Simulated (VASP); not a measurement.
# SnF: equation of state with PBE

SnF:

```xyz
2
Lattice="1.6540 0.9549 4.3243 -1.6540 0.9549 4.3243 0.0000 -1.9098 4.3243" Properties=species:S:1:pos:R:3 pbc="T T T"
Sn    0.0000    0.0000   12.4140
F     0.0000    0.0000   10.3046
```

The cell was built by a generator and needn't be a form met in nature.

```yaml
Program: VASP 6.6.1
Task: equation of state
Functional: PBE
Potentials_or_basis: VASP PAW PBE potentials, release 64 (Sn_d, F)
Cutoff: 520 eV
k_mesh: 9 × 9 × 9
Occupations: fermi-dirac, width 0.05 eV
Spin: no spin polarisation
Further_INCAR_settings: ALGO = Normal; EDIFF = 1e-07; NBANDS = 18
```

```json
{
  "Equilibrium volume": "20.44 Å³/atom",
  "Bulk modulus at fixed shape and positions": "56 GPa",
  "Pressure derivative of the bulk modulus": "4.7"
}
```

Energy against volume, from the lowest point:
```csv
volume (Å³/atom),energy (meV/atom)
19.260,13.40
19.670,5.47
20.080,1.14
20.489,0.00
20.899,1.73
21.309,6.00
21.719,12.53
```

All runs of the series together: 8.5 min on 1 thread of Intel(R) Xeon(R) Platinum 8488C (Sapphire Rapids), on a shared host.

Caveat: the cell was scaled at fixed shape and fractional positions, which overstates the stiffness of a crystal with free parameters, most of all of layers and chains.
